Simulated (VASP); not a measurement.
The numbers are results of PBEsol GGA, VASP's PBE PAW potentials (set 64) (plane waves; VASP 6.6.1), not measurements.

Input for VASP

### KPOINTS
```
Automatic mesh
0
Gamma
4 4 4
0 0 0
```

INCAR:
```
SYSTEM = NaMgF3
PREC = Accurate
ENCUT = 400
EDIFF = 1E-6
NELM = 100
ALGO = Normal
LREAL = .FALSE.
LASPH = .TRUE.
ISMEAR = 0
SIGMA = 0.01
GGA = PS
LWAVE = .FALSE.
LCHARG = .FALSE.
ISIF = 2
```

### POSCAR
```
NaMgF3
1
    4.0199800000     0.0000000000     0.0000000000
    0.0000000000     4.0199800000     0.0000000000
    0.0000000000     0.0000000000     4.0199800000
Na Mg F
1 1 3
Direct
  0.0000000000   0.0000000000   0.0000000000
  0.5000000000   0.5000000000   0.5000000000
  0.5000000000   0.5000000000   0.0000000000
  0.0000000000   0.5000000000   0.5000000000
  0.5000000000   0.0000000000   0.5000000000
```

POTCAR, in this order: Na_pv Mg F (PBE.64 set). Program: vasp_std.

At this cut-off the stress carries a Pulay error, which pulls relaxed volumes low.

Predict the energy per atom (σ→0), pressure.

* **energy per atom (σ→0)**: -4.994 eV/atom
* **pressure**: -14.15 GPa

**OSZICAR**
```
...
DAV:   7    -0.249929156916E+02    0.51602E-01   -0.79222E-02   428   0.311E+00    0.170E+00
DAV:   8    -0.249693866909E+02    0.23529E-01   -0.50323E-02   494   0.596E+00    0.181E-01
DAV:   9    -0.249703007482E+02   -0.91406E-03   -0.94154E-03   486   0.959E-01    0.119E-01
DAV:  10    -0.249700120113E+02    0.28874E-03   -0.17969E-03   416   0.353E-01    0.121E-02
DAV:  11    -0.249700095548E+02    0.24565E-05   -0.49826E-05   433   0.129E-01    0.510E-03
DAV:  12    -0.249700109076E+02   -0.13528E-05   -0.50984E-06   408   0.217E-02    0.389E-03
DAV:  13    -0.249700105872E+02    0.32046E-06   -0.61640E-07   244   0.734E-03
   1 F= -.24970011E+02 E0= -.24970011E+02  d E =-.910431E-84
```

The structure comes from a computed database's NaMgF3 entry (Pm-3m); how it stands against other phases isn't given here. The cell was rescaled from that entry's and not relaxed at this level, so the pressure belongs to this chosen volume and includes the Pulay error. The run is one of a series of settings (KPOINTS 4×4×4 Γ-centred mesh against the base run), some of them coarse on purpose.
